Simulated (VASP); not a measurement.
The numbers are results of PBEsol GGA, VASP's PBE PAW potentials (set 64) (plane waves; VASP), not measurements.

VASP ran on this input.

KPOINTS:
```
Automatic mesh
0
Gamma
5 5 2
0 0 0
```

### INCAR
```
GGA  =  PS   ! PBEsol
SYSTEM  =  SnS
LREAL  =  F   ! projection in real space or not
EDIFFG  =  -0.02
PREC  =  Accurate
LMAXMIX  =  4   ! l cut-off of mixed one-centre charges
ENCUT  =  400   ! plane-wave cut-off (eV)
ISIF  =  3   ! ions, shape and volume
NSW  =  60   ! most ionic steps
LCHARG  =  F
IBRION  =  2   ! conjugate gradients
ISMEAR  =  0   ! Gaussian
SIGMA  =  0.05   ! width (eV)
ALGO  =  Normal   ! blocked Davidson
NELM  =  100   ! most electronic steps
LWAVE  =  F
LASPH  =  T   ! aspherical one-centre terms
EDIFF  =  1E-6
```

**POSCAR**
```
SnS
1.0
  3.9920342962   0.0000000000   0.0000000000
  0.0000000000   4.2244621205   0.0000000000
  0.0000000000   0.0000000000  11.1381049859
Sn S
4 4
direct
  0.2500000000   0.3865192583   0.6184919856
  0.2500000000   0.1134807417   0.1184919856
  0.7500000000   0.6134807417   0.3815080144
  0.7500000000   0.8865192583   0.8815080144
  0.2500000000   0.0264091145   0.3528455741
  0.2500000000   0.4735908855   0.8528455741
  0.7500000000   0.9735908855   0.6471544259
  0.7500000000   0.5264091145   0.1471544259
```

POTCAR, in this order: Sn_d S (PBE.64 set). Program: vasp_std.

The run wrote:

**OUTCAR**
```
 ion  position               nearest neighbor table
   1  0.250  0.387  0.618-   6 2.64   7 2.67   7 2.67   7 3.20   7 3.20   3 3.45   3 3.45
   2  0.250  0.113  0.118-   5 2.64   8 2.67   8 2.67   8 3.20   8 3.20   4 3.45   4 3.45
   3  0.750  0.613  0.382-   8 2.64   5 2.67   5 2.67   5 3.20   5 3.20   1 3.45   1 3.45
   4  0.750  0.887  0.882-   7 2.64   6 2.67   6 2.67   6 3.20   6 3.20   2 3.45   2 3.45
   5  0.250  0.026  0.353-   2 2.64   3 2.67   3 2.67   3 3.20   3 3.20
   6  0.250  0.474  0.853-   1 2.64   4 2.67   4 2.67   4 3.20   4 3.20
   7  0.750  0.974  0.647-   4 2.64   1 2.67   1 2.67   1 3.20   1 3.20
   8  0.750  0.526  0.147-   3 2.64   2 2.67   2 2.67   2 3.20   2 3.20
  LATTYP: Found a simple orthorhombic cell.
 ALAT       =     3.9920342962
 B/A-ratio  =     1.0582229027
 C/A-ratio  =     2.7900824891
 Subroutine PRICEL returns:
 Original cell was already a primitive cell.
 Subroutine GETGRP returns: Found  8 space group operations
The static configuration has the point symmetry S_2 .
 The point group associated with its full space group is D_2h.
The dynamic configuration has the point symmetry S_2 .
 Subroutine INISYM returns: Found  8 space group operations
 Subroutine IBZKPT returns following result:
 Found     18 irreducible k-points:

 Following reciprocal coordinates:
            Coordinates               Weight
  0.000000  0.000000  0.000000      1.000000
  0.200000  0.000000  0.000000      2.000000
  0.400000  0.000000  0.000000      2.000000
  0.000000  0.200000  0.000000      2.000000
  0.200000  0.200000  0.000000      4.000000
  0.400000  0.200000  0.000000      4.000000
  0.000000  0.400000  0.000000      2.000000
  0.200000  0.400000  0.000000      4.000000
  0.400000  0.400000  0.000000      4.000000
  0.000000  0.000000  0.500000      1.000000
  0.200000  0.000000  0.500000      2.000000
  0.400000  0.000000  0.500000      2.000000
  0.000000  0.200000  0.500000      2.000000
  0.200000  0.200000  0.500000      4.000000
  0.400000  0.200000  0.500000      4.000000
...
```

File OSZICAR:
```
       N       E                     dE             d eps       ncg     rms          rms(c)
DAV:   1     0.829308300856E+03    0.82931E+03   -0.32195E+04  1816   0.193E+03
DAV:   2     0.105081427777E+03   -0.72423E+03   -0.70300E+03  1728   0.562E+02
DAV:   3    -0.303961202319E+02   -0.13548E+03   -0.13003E+03  2112   0.200E+02
DAV:   4    -0.391170429074E+02   -0.87209E+01   -0.86161E+01  2040   0.525E+01
DAV:   5    -0.394489549993E+02   -0.33191E+00   -0.33127E+00  2136   0.106E+01    0.118E+01
DAV:   6    -0.383942767605E+02    0.10547E+01   -0.23818E+00  2440   0.807E+00    0.767E+00
DAV:   7    -0.383823299744E+02    0.11947E-01   -0.86399E-01  2272   0.360E+00    0.198E+00
DAV:   8    -0.383665110104E+02    0.15819E-01   -0.11675E-01  2376   0.207E+00    0.492E-01
DAV:   9    -0.383666232886E+02   -0.11228E-03   -0.11620E-02  2048   0.590E-01    0.124E-01
DAV:  10    -0.383666895531E+02   -0.66264E-04   -0.88851E-04  2424   0.153E-01    0.820E-02
DAV:  11    -0.383667182749E+02   -0.28722E-04   -0.18720E-04  2368   0.769E-02    0.264E-02
DAV:  12    -0.383667149114E+02    0.33635E-05   -0.29829E-05  2288   0.297E-02    0.899E-03
DAV:  13    -0.383667157994E+02   -0.88799E-06   -0.28475E-06  1560   0.782E-03
   1 F= -.38366716E+02 E0= -.38366716E+02  d E =-.383667E+02
       N       E                     dE             d eps       ncg     rms          rms(c)
DAV:   1    -0.383695502317E+02   -0.28353E-02   -0.10907E-01  2272   0.207E+00    0.314E-01
DAV:   2    -0.383680368386E+02    0.15134E-02   -0.68200E-03  2240   0.868E-01    0.155E-01
DAV:   3    -0.383673123196E+02    0.72452E-03   -0.14052E-03  2160   0.340E-01    0.632E-02
DAV:   4    -0.383672588930E+02    0.53427E-04   -0.46485E-04  2080   0.140E-01    0.193E-02
DAV:   5    -0.383672596429E+02   -0.74989E-06   -0.49613E-05  2048   0.475E-02    0.909E-03
DAV:   6    -0.383672604241E+02   -0.78127E-06   -0.77022E-06  1880   0.215E-02
   2 F= -.38367260E+02 E0= -.38367260E+02  d E =-.544625E-03
```

### OUTCAR
```
------------------------ aborting loop because EDIFF is reached ----------------------------------------
  FORCE on cell =-STRESS in cart. coord.  units (eV):
  Direction    XX          YY          ZZ          XY          YZ          ZX
  --------------------------------------------------------------------------------------
  Total       -0.0650492      0.1539338      0.0389143      0.0000000      0.0000000      0.0000000
  in kB       -0.5555203      1.3145956      0.3323279      0.0000000      0.0000000      0.0000000
  external PRESSURE =       0.3638011 kB  Pullay stress =       0.0000000 kB
  volume of cell :      187.61
      direct lattice vectors                 reciprocal lattice vectors
     3.988682895 -0.000000000  0.000000000     0.250709326  0.000000000  0.000000000
    -0.000000000  4.229105848  0.000000000     0.000000000  0.236456602  0.000000000
     0.000000000  0.000000000 11.121784339     0.000000000  0.000000000  0.089913630
  FREE ENERGIE OF THE ION-ELECTRON SYSTEM (eV)
  ---------------------------------------------------
  free  energy   TOTEN  =       -38.3672604241 eV

  energy  without entropy=      -38.3672604241  energy(sigma->0) =      -38.36726042

 reached required accuracy - stopping structural energy minimisation
```
(Selected blocks of OUTCAR.)

CONTCAR:
```
SnS
   1.00000000000000
     3.9886828945509549   -0.0000000000000000    0.0000000000000000
    -0.0000000000000000    4.2291058475319421    0.0000000000000000
     0.0000000000000000    0.0000000000000000   11.1217843389496096
  Sn              S
     4     4
Direct
     0.2500000000000000    0.3867806098446516    0.6185021892782252
     0.2500000000000000    0.1132193901553484    0.1185021892782252
     0.7500000000000000    0.6132193901553483    0.3814978107217748
     0.7500000000000000    0.8867806098446517    0.8814978107217748
     0.2500000000000000    0.0264228327714498    0.3527664284376587
     0.2500000000000000    0.4735771672285501    0.8527664284376586
     0.7500000000000000    0.9735771672285501    0.6472335715623414
     0.7500000000000000    0.5264228327714499    0.1472335715623414
```

### OUTCAR
```
 val. band max:        6.4912542675   @ k =   0.0000   0.4000   0.0000

 cond. band min:       7.1948802680   @ k =   0.0000   0.0000   0.0000


 Fermi energy:         6.7718500068

 k-point     1 :       0.0000    0.0000    0.0000
  band No.  band energies     occupation
      1     -14.7495      2.00000
      2     -14.7274      2.00000
      3     -14.7247      2.00000
      4     -14.7175      2.00000
      5     -14.7125      2.00000
      6     -14.7084      2.00000
      7     -14.7070      2.00000
      8     -14.7056      2.00000
      9     -14.7055      2.00000
     10     -14.7036      2.00000
     11     -14.6987      2.00000
     12     -14.6911      2.00000
     13     -14.6872      2.00000
     14     -14.6802      2.00000
     15     -14.6598      2.00000
     16     -14.6557      2.00000
     17     -14.6449      2.00000
     18     -14.6427      2.00000
     19     -14.6321      2.00000
     20     -14.6181      2.00000
     21      -7.5312      2.00000
     22      -7.1554      2.00000
     23      -6.2442      2.00000
     24      -5.6501      2.00000
     25      -0.8075      2.00000
     26       0.3675      2.00000
     27       0.7153      2.00000
     28       1.7182      2.00000
     29       1.7448      2.00000
     30       2.7495      2.00000
     31       2.7989      2.00000
     32       2.8612      2.00000
     33       3.2015      2.00000
     34       3.3109      2.00000
     35       3.8780      2.00000
     36       4.2805      2.00000
     37       4.4736      2.00000
     38       5.1741      2.00000
     39       5.6921      2.00000
     40       5.8080      2.00000
     41       7.1949      0.00000
     42       9.4202      0.00000
     43       9.4434      0.00000
     44       9.5646      0.00000
     45       9.8983      0.00000
     46      10.2156      0.00000
     47      10.7801      0.00000
     48      11.3839      0.00000

 k-point     2 :       0.2000    0.0000    0.0000
  band No.  band energies     occupation
...
```

Unless said otherwise, spin-orbit coupling is left out, though it shifts the bands of the heavy elements here.

The compound is SnS in the sg62 structure. This run relaxes it. Symmetry was kept, so distortions that lower it aren't found. The start is the result of an earlier pass.
